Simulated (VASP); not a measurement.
Output of a VASP run:

### OSZICAR
```
       N       E                     dE             d eps       ncg     rms          rms(c)
DAV:   1     0.117994089993E+03    0.11799E+03   -0.91124E+03  1912   0.126E+03
DAV:   2     0.486685408254E+00   -0.11751E+03   -0.11237E+03  2082   0.299E+02
DAV:   3    -0.349137961419E+01   -0.39781E+01   -0.39641E+01  2272   0.565E+01
DAV:   4    -0.350841178895E+01   -0.17032E-01   -0.17030E-01  2007   0.372E+00
DAV:   5    -0.350848642426E+01   -0.74635E-04   -0.74635E-04  2227   0.231E-01    0.188E+01
DAV:   6    -0.313279084379E+01    0.37570E+00   -0.68326E-01  2245   0.144E+01    0.127E+01
DAV:   7    -0.309795501508E+01    0.34836E-01   -0.29436E-01  1992   0.516E+00    0.275E+00
DAV:   8    -0.309161018826E+01    0.63448E-02   -0.50370E-02  2047   0.356E+00    0.344E-01
DAV:   9    -0.309127591707E+01    0.33427E-03   -0.44321E-03  2017   0.864E-01    0.129E-01
DAV:  10    -0.309127236997E+01    0.35471E-05   -0.11466E-04  2167   0.133E-01    0.309E-02
DAV:  11    -0.309127593116E+01   -0.35612E-05   -0.10980E-05  1987   0.356E-02    0.650E-03
DAV:  12    -0.309127617101E+01   -0.23985E-06   -0.13561E-06  1461   0.210E-02
   1 F= 0.83128916E+01 E0= 0.83128545E+01  d E =0.831289E+01
```

### OUTCAR
```
------------------------ aborting loop because EDIFF is reached ----------------------------------------
  FORCE on cell =-STRESS in cart. coord.  units (eV):
  Direction    XX          YY          ZZ          XY          YZ          ZX
  --------------------------------------------------------------------------------------
  Total       11.4033354     11.4033354     11.4033354      0.0000000     -0.0000000      0.0000000
  in kB      449.9671550    449.9671550    449.9671550      0.0000000     -0.0000000      0.0000000
  external PRESSURE =      -0.0328450 kB  Pullay stress =     450.0000000 kB
  volume of cell :       40.60
      direct lattice vectors                 reciprocal lattice vectors
     0.000000000  2.727997010  2.727997010    -0.183284658  0.183284658  0.183284658
     2.727997010  0.000000000  2.727997010     0.183284658 -0.183284658  0.183284658
     2.727997010  2.727997010  0.000000000     0.183284658  0.183284658 -0.183284658
  FREE ENERGIE OF THE ION-ELECTRON SYSTEM (eV)
  ---------------------------------------------------
  free  energy   TOTEN  =        -3.0912761710 eV

  energy  without entropy=       -3.0913875278  energy(sigma->0) =       -3.09131329
  enthalpy is  TOTEN    =         8.3128915785 eV   P V=       11.4041677495

 reached required accuracy - stopping structural energy minimisation
```
(Selected blocks of OUTCAR.)

**POSCAR**
```
HgSe
1
    0.0000000000     2.7279970099     2.7279970099
    2.7279970099     0.0000000000     2.7279970099
    2.7279970099     2.7279970099    -0.0000000000
Hg Se
1 1
Direct
  0.0000000000   0.0000000000   0.0000000000
  0.2500000000   0.2500000000   0.2500000000
```

Question: Reconstruct the remaining input files.

Answer: Several could match; the one computed here: the input of the run itself, PBEsol GGA, plane waves, VASP's PBE PAW potentials (set 64).

INCAR:
```
SYSTEM = HgSe
PREC = Accurate
ENCUT = 500
EDIFF = 1E-6
NELM = 100
ALGO = Normal
LREAL = .FALSE.
LASPH = .TRUE.
ISMEAR = 1
SIGMA = 0.1
GGA = PS
LMAXMIX = 6
LWAVE = .FALSE.
LCHARG = .FALSE.
IBRION = 2
ISIF = 3
NSW = 40
EDIFFG = -0.02
PSTRESS = 450
```

File KPOINTS:
```
Automatic mesh
0
Gamma
12 12 12
0 0 0
```

POTCAR, in this order: Hg Se (PBE.64 set). Program: vasp_std.

The structure was generated: HgSe was put into the zinc blende type (F-43m), which need not be its known phase. It was relaxed first under an external pressure of 45 GPa.
